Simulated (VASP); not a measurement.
A run of VASP 6.6.1:

INCAR

```
SYSTEM = Cu5C2
PREC = Accurate
ENCUT = 520
EDIFF = 1E-6
ISMEAR = -1
SIGMA = 0.05
LREAL = .FALSE.
LASPH = .TRUE.
NELM = 60
ALGO = Fast
ISIF = 2
LWAVE = .FALSE.
LCHARG = .TRUE.
GGA = BO
LUSE_VDW = .TRUE.
AGGAC = 0.0
PARAM1 = 0.1833333333
PARAM2 = 0.22
LELF = .TRUE.
LVHAR = .TRUE.
LVACPOTAV = .TRUE.
NBANDS = 40
```

File KPOINTS:

```
Automatic mesh
0
G
  12 12 1
  0 0 0
```

Contents of POSCAR:

```
Cu5C2
1.0
    2.5560000000      0.0000000000      0.0000000000
   -1.2780000000      2.2135609321      0.0000000000
    0.0000000000      0.0000000000     23.9480000000
Cu C
5 2
Direct
    0.0000000000      0.0000000000      0.2714214131
    0.3333333333      0.6666666667      0.3585685652
    0.6666666667      0.3333333333      0.4457157174
    0.0000000000      0.0000000000      0.5328628696
    0.3333333333      0.6666666667      0.6200100217
    0.3333333333      0.6666666667      0.7285785869
    0.6666666667      0.3333333333      0.7285785869
```

Potentials or basis: VASP PAW PBE potentials, release 64 (Cu, C).

Command:

```console
$ cat potpaw_PBE.64/Cu/POTCAR potpaw_PBE.64/C/POTCAR > POTCAR
$ mpirun -np 1 vasp_std > vasp.out
```

Hardware: 1 thread of Intel(R) Xeon(R) 6975P-C (Granite Rapids), on a shared host.

Problem. How long does it take, and how much memory?

Solution. Run time: 4.7 min on 1 thread of Intel(R) Xeon(R) 6975P-C (Granite Rapids) (shared host), peak memory 0.67 GiB. Counts: scf iterations 30, k points 19.
